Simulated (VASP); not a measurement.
# Ru₁₂CO: harmonic vibrations of an adsorbate, by atoms left free

Ru₁₂CO, slab, 14 atoms in the cell. PBE, harmonic vibrations; PAW potentials Ru_pv, C, O (PBE set).

| Atoms left free | Zero-point energy (eV) | Vibrational entropy at 298 K (meV/K) | Displaced cells | Ionic steps, all stages | Electronic steps, all stages | Time (s) |
|---|---|---|---|---|---|---|
| the adsorbate | 0.163 | 0.570 | 12 | 50 | 757 | 3318 |
| the adsorbate and the three nearest surface atoms | 0.252 | 1.625 | 30 | 68 | 995 | 5095 |
| the adsorbate and four metal atoms around it | 0.282 | 1.967 | 36 | 74 | 1088 | 5842 |

Limits: the slab is thin and the surface cell small, so the value carries both errors; the zero-point energy and the entropy count all atoms left free, so they grow with their number.

## Input of the first row

INCAR.step1:
```
SYSTEM = Ru12CO
ALGO = Normal ; EDIFF = 1E-7
EDIFFG = -0.01 ; ENCUT = 400
IBRION = 2 ; ISIF = 2
ISMEAR = 1 ; KPAR = 2
LASPH = .TRUE. ; LCHARG = .FALSE.
LREAL = .FALSE. ; LWAVE = .FALSE.
NELM = 100 ; NSW = 100
POTIM = 0.5 ; PREC = Accurate
SIGMA = 0.1
```

INCAR.step2, as INCAR.step1 but for:
```
- EDIFFG = -0.01
- IBRION = 2
- ISIF = 2
- NSW = 100
- POTIM = 0.5
+ IBRION = 5
+ NFREE = 2
+ NSW = 1
+ POTIM = 0.015
```

KPOINTS:
```
k-points
0
Gamma
  4 4 1
```

POSCAR.step1:
```
Ru12CO
1.0
    5.4116000000      0.0000000000      0.0000000000
    2.7058000000      4.6865830751      0.0000000000
    0.0000000000      0.0000000000     20.6219000000
Ru C O
12 1 1
Selective dynamics
Direct
    0.0000000000      0.0000000000      0.2909528220  F F F
    0.5000000000      0.0000000000      0.2909528220  F F F
    0.0000000000      0.5000000000      0.2909528220  F F F
    0.5000000000      0.5000000000      0.2909528220  F F F
   -0.1666666667      0.3333333333      0.3947720627  T T T
    0.3333333333      0.3333333333      0.3947720627  T T T
   -0.1666666667      0.8333333333      0.3947720627  T T T
    0.3333333333      0.8333333333      0.3947720627  T T T
    0.0000000000      0.0000000000      0.4985913034  T T T
    0.5000000000      0.0000000000      0.4985913034  T T T
    0.0000000000      0.5000000000      0.4985913034  T T T
    0.5000000000      0.5000000000      0.4985913034  T T T
    0.1666666667      0.1666666667      0.5750790809  T T T
    0.1666666667      0.1666666667      0.6318148812  T T T
```

POSCAR.step2:
```
Ru12CO
1.0
    5.4116000000      0.0000000000      0.0000000000
    2.7058000000      4.6865830751      0.0000000000
    0.0000000000      0.0000000000     20.6219000000
Ru C O
12 1 1
Selective dynamics
Direct
    0.0000000000      0.0000000000      0.2909528220  F F F
    0.5000000000      0.0000000000      0.2909528220  F F F
    0.0000000000      0.5000000000      0.2909528220  F F F
    0.5000000000      0.5000000000      0.2909528220  F F F
    0.8330819957      0.3334590021      0.3917077912  F F F
    0.3334590021      0.3334590021      0.3917077912  F F F
    0.8333333333      0.8333333333      0.3887229614  F F F
    0.3334590021      0.8330819957      0.3917077912  F F F
    0.0001242736      0.0001242736      0.4943845488  F F F
    0.4997514529      0.0001242736      0.4943845488  F F F
    0.0001242736      0.4997514529      0.4943845488  F F F
    0.5000000000      0.5000000000      0.4917579794  F F F
    0.1666666667      0.1666666667      0.5654304032  T T T
    0.1666666667      0.1666666667      0.6233017584  T T T
```

Commands (each step's output is kept before the next begins):
```
cat potpaw_PBE.64/Ru_pv/POTCAR potpaw_PBE.64/C/POTCAR potpaw_PBE.64/O/POTCAR > POTCAR
cp INCAR.step1 INCAR
cp POSCAR.step1 POSCAR
mpirun -np 8 vasp_std > vasp.out
# POSCAR: the relaxed cell, only the named atoms free
cp INCAR.step2 INCAR
cp POSCAR.step2 POSCAR
mpirun -np 8 vasp_std > vasp.out
```

VASP 6.6.1 took 3318 s on 8 cores (Intel Xeon Platinum 8259CL @ 2.50GHz (Skylake/Cascade Lake)), a shared host.
